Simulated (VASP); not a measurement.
Computed with RPBE GGA with D3 dispersion (Becke-Johnson damping), VASP's PBE PAW potentials (set 64) (plane waves; VASP).

VASP input:

**INCAR**
```
# general
SYSTEM =CsPbBr3
PREC   =Accurate
ENCUT  =300   # plane-wave cut-off (eV)
LREAL  =Auto   # projection in real space or not
LASPH  =T

# electronic loop
EDIFF  =1E-6
NELM   =100   # most electronic steps
ALGO   =Normal
LMAXMIX=4   # l cut-off of mixed one-centre charges

# smearing
ISMEAR =0
SIGMA  =0.02   # width (eV)

# functional
GGA    =RP   # RPBE
IVDW   =12

# ions
ISIF   =2

# output
LWAVE  =F
LCHARG =F
```

KPOINTS:
```
Automatic
0
G
  2 1 2
```

File POSCAR:
```
CsPbBr3
1
    8.3338050000     0.0000000000     0.0000000000
    0.0000000000    11.7102290000     0.0000000000
    0.0000000000     0.0000000000     7.9860450000
Cs Pb Br
4 4 12
Direct
  0.4398400000   0.2500000000   0.5194500000
  0.5601600000   0.7500000000   0.4805500000
  0.0601600000   0.7500000000   0.0194500000
  0.9398400000   0.2500000000   0.9805500000
  0.0000000000   0.5000000000   0.5000000000
  0.5000000000   0.5000000000   0.0000000000
  0.5000000000   0.0000000000   0.0000000000
  0.0000000000   0.0000000000   0.5000000000
  0.9937400000   0.7500000000   0.5596700000
  0.0062600000   0.2500000000   0.4403300000
  0.5062600000   0.2500000000   0.0596700000
  0.4937400000   0.7500000000   0.9403300000
  0.2010200000   0.0317000000   0.8027900000
  0.7989800000   0.9683000000   0.1972100000
  0.2989800000   0.9683000000   0.3027900000
  0.7010200000   0.0317000000   0.6972100000
  0.7010200000   0.4683000000   0.6972100000
  0.2989800000   0.5317000000   0.3027900000
  0.7989800000   0.5317000000   0.1972100000
  0.2010200000   0.4683000000   0.8027900000
```

POTCAR, in this order: Cs_sv Pb_d Br (PBE.64 set). Program: vasp_std.

Output

OSZICAR:
```
       N       E                     dE             d eps       ncg     rms          rms(c)
DAV:   1     0.135317466957E+04    0.13532E+04   -0.56375E+04   872   0.981E+02
DAV:   2     0.113957983135E+03   -0.12392E+04   -0.12038E+04  1028   0.295E+02
DAV:   3    -0.548416317924E+02   -0.16880E+03   -0.16801E+03  1112   0.133E+02
DAV:   4    -0.602327702030E+02   -0.53911E+01   -0.53765E+01   976   0.308E+01
DAV:   5    -0.604982387049E+02   -0.26547E+00   -0.26537E+00  1128   0.557E+00    0.827E+00
DAV:   6    -0.581231414425E+02    0.23751E+01   -0.41028E+00  1208   0.998E+00    0.511E+00
DAV:   7    -0.580058036708E+02    0.11734E+00   -0.27607E+00  1207   0.475E+00    0.235E+00
DAV:   8    -0.580943766653E+02   -0.88573E-01   -0.36190E-01  1096   0.255E+00    0.527E-01
DAV:   9    -0.581017152904E+02   -0.73386E-02   -0.41848E-02  1176   0.867E-01    0.231E-01
DAV:  10    -0.581062259694E+02   -0.45107E-02   -0.82240E-03   960   0.245E-01    0.136E-01
DAV:  11    -0.581078252784E+02   -0.15993E-02   -0.23173E-03  1048   0.201E-01    0.268E-02
DAV:  12    -0.581078794830E+02   -0.54205E-04   -0.19851E-04  1256   0.563E-02    0.208E-02
DAV:  13    -0.581079012013E+02   -0.21718E-04   -0.10145E-04   992   0.296E-02    0.794E-03
DAV:  14    -0.581078998441E+02    0.13571E-05   -0.70822E-06   880   0.883E-03    0.328E-03
DAV:  15    -0.581079008728E+02   -0.10286E-05   -0.25994E-06   744   0.523E-03    0.278E-03
DAV:  16    -0.581079011169E+02   -0.24411E-06   -0.10599E-06   592   0.385E-03
   1 F= -.78552624E+02 E0= -.78552624E+02  d E =-.503217E-27
```

### OUTCAR
```
------------------------ aborting loop because EDIFF is reached ----------------------------------------
 Edisp (eV)  -20.44472
  FORCE on cell =-STRESS in cart. coord.  units (eV):
  Direction    XX          YY          ZZ          XY          YZ          ZX
  --------------------------------------------------------------------------------------
  Total     -17.50240   -13.42879   -17.22306     0.00000     0.00000    -0.00000
  in kB     -35.98055   -27.60622   -35.40629     0.00000     0.00000    -0.00000
  external pressure =      -33.00 kB  Pullay stress =        0.00 kB
  volume of cell :      779.36
      direct lattice vectors                 reciprocal lattice vectors
     8.333805000  0.000000000  0.000000000     0.119993208  0.000000000  0.000000000
     0.000000000 11.710229000  0.000000000     0.000000000  0.085395427  0.000000000
     0.000000000  0.000000000  7.986045000     0.000000000  0.000000000  0.125218428
 POSITION                                       TOTAL-FORCE (eV/Angst)
 -----------------------------------------------------------------------------------
      3.66554      2.92756      4.14835        -0.166386     -0.000000      0.046005
      4.66826      8.78267      3.83769         0.166386     -0.000000     -0.046005
      0.50136      8.78267      0.15533         0.166386     -0.000000      0.046005
      7.83244      2.92756      7.83072        -0.166386     -0.000000     -0.046005
      0.00000      5.85511      3.99302         0.000000     -0.000000      0.000000
      4.16690      5.85511      0.00000         0.000000     -0.000000      0.000000
      4.16690      0.00000      0.00000         0.000000     -0.000000      0.000000
      0.00000      0.00000      3.99302         0.000000     -0.000000      0.000000
      8.28164      8.78267      4.46955        -0.126545     -0.000000      0.218567
      0.05217      2.92756      3.51650         0.126545     -0.000000     -0.218567
      4.21907      2.92756      0.47653         0.126545     -0.000000      0.218567
      4.11473      8.78267      7.50952        -0.126545     -0.000000     -0.218567
      1.67526      0.37121      6.41112        -0.035394      0.044926      0.018541
      6.65854     11.33901      1.57493         0.035394     -0.044926     -0.018541
      2.49164     11.33901      2.41809         0.035394     -0.044926      0.018541
      5.84216      0.37121      5.56795        -0.035394      0.044926     -0.018541
      5.84216      5.48390      5.56795        -0.035394     -0.044926     -0.018541
      2.49164      6.22633      2.41809         0.035394      0.044926      0.018541
      6.65854      6.22633      1.57493         0.035394      0.044926     -0.018541
      1.67526      5.48390      6.41112        -0.035394     -0.044926      0.018541
 -----------------------------------------------------------------------------------
    total drift:                               -0.000000      0.000000     -0.000000
  FREE ENERGIE OF THE ION-ELECTRON SYSTEM (eV)
  ---------------------------------------------------
  free  energy   TOTEN  =       -78.5526240619 eV

  energy  without entropy=      -78.5526240619  energy(sigma->0) =      -78.55262406
```
(Selected blocks of OUTCAR.)

### OUTCAR
```
 val. band max:        1.2872124292   @ k =   0.0000   0.0000   0.0000

 cond. band min:       3.2510722824   @ k =   0.0000   0.0000   0.0000


 Fermi energy:         1.4381903741

 k-point     1 :       0.0000    0.0000    0.0000
  band No.  band energies     occupation
      1     -19.5486      2.00000
      2     -19.5468      2.00000
      3     -19.5446      2.00000
      4     -19.5434      2.00000
      5     -15.4765      2.00000
      6     -15.4555      2.00000
      7     -15.4555      2.00000
      8     -15.4513      2.00000
      9     -15.4276      2.00000
     10     -15.3976      2.00000
     11     -15.3726      2.00000
     12     -15.3725      2.00000
     13     -15.3549      2.00000
     14     -15.3545      2.00000
     15     -15.3536      2.00000
     16     -15.3532      2.00000
     17     -15.3493      2.00000
     18     -15.3485      2.00000
     19     -15.3482      2.00000
     20     -15.3476      2.00000
     21     -15.3314      2.00000
     22     -15.3312      2.00000
     23     -15.3296      2.00000
     24     -15.3295      2.00000
     25     -13.1714      2.00000
     26     -13.0245      2.00000
     27     -12.8635      2.00000
     28     -12.8536      2.00000
     29     -12.8409      2.00000
     30     -12.8338      2.00000
     31     -12.7414      2.00000
     32     -12.7365      2.00000
     33     -12.6910      2.00000
     34     -12.5776      2.00000
     35     -12.5759      2.00000
     36     -12.4995      2.00000
     37      -7.3152      2.00000
     38      -6.7995      2.00000
     39      -6.4541      2.00000
     40      -6.4439      2.00000
     41      -6.4378      2.00000
     42      -6.4346      2.00000
     43      -6.4188      2.00000
     44      -6.4145      2.00000
     45      -6.4074      2.00000
     46      -6.4007      2.00000
     47      -6.3980      2.00000
     48      -6.3800      2.00000
     49      -6.3773      2.00000
     50      -6.3651      2.00000
     51      -6.2359      2.00000
...
```

At this cut-off the stress carries a Pulay error, which pulls relaxed volumes low. Unless said otherwise, spin-orbit coupling is left out, though it shifts the bands of the heavy elements here.

The structure comes from a computed database's CsPbBr3 entry; how it stands against other phases isn't given here. The cell was not relaxed at this level. The k-mesh is coarse (spacing up to 0.54 per Å, 2π included), so the numbers may not be converged in it. The run is one of a series of settings (GGA = RP, IVDW = 12 against the base run), some of them coarse on purpose.
